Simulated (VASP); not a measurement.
VASP runs on BaF₂ (space group Fm-3m) share one base input (PBE GGA, plane waves, VASP's PBE PAW potentials (set 64)) and change the settings named in each case.

KPOINTS:
```
Regular mesh
0
gamma
5 5 5
```

### INCAR
```
LMAXMIX = 4   ! l cut-off of mixed one-centre charges
EDIFF = 1E-6   ! SCF stop (eV)
SYSTEM = BaF2
ISIF = 2   ! forces and stress, cell fixed
PREC = Accurate
LREAL = .FALSE.   ! projection in real space or not
ENCUT = 400   ! plane-wave cut-off (eV)
LCHARG = .FALSE.
ISMEAR = 0   ! Gaussian
ALGO = Normal
LWAVE = .FALSE.
SIGMA = 0.01   ! width (eV)
NELM = 100
GGA = PE   ! PBE
LASPH = .TRUE.
```

File POSCAR:
```
BaF2
1.0
  0.0000000000   3.1564450000   3.1564450000
  3.1564450000   0.0000000000   3.1564450000
  3.1564450000   3.1564450000   0.0000000000
Ba F
1 2
Cart
  0.0000000000   0.0000000000   0.0000000000
  1.5782225000   1.5782225000   1.5782225000
  4.7346675000   4.7346675000   4.7346675000
```

POTCAR, in this order: Ba_sv F (PBE.64 set). Program: vasp_std.

| change | E(σ→0) (eV/atom) | pressure (GPa) |
|---|---|---|
| base run | -5.7202 | -6.50 |
| GGA removed, POTCAR Ba_sv F (LDA.64 set) | -6.1779 | -11.59 |
| GGA_COMPAT = .FALSE., LNONCOLLINEAR = .TRUE., LSORBIT = .TRUE., MAGMOM = 0.0 0.0 0.0 0.0 0.0 0.0 0.0 0.0 0.0, program vasp_ncl | -5.7838 | -6.50 |
| KPOINTS 2×2×2 Γ-centred mesh | -5.7093 | -5.87 |
 Energies of different potentials or functionals have different zeros.  Unless said otherwise, spin-orbit coupling is left out, though it shifts the bands of the heavy elements here. At 400 eV the pressure can carry a Pulay error.

Left out are runs that ran out of time, are held back, or changed the cell or the kind of run, fixed moments of cells without a moment, rows past the twelfth, gaps on odd meshes, pressures of charged cells and columns that move by less than the noise.

The structure comes from a computed database's BaF2 entry; how it stands against other phases isn't given here. The cell was not relaxed at this level, its lattice was scaled by up to 2.5 %.
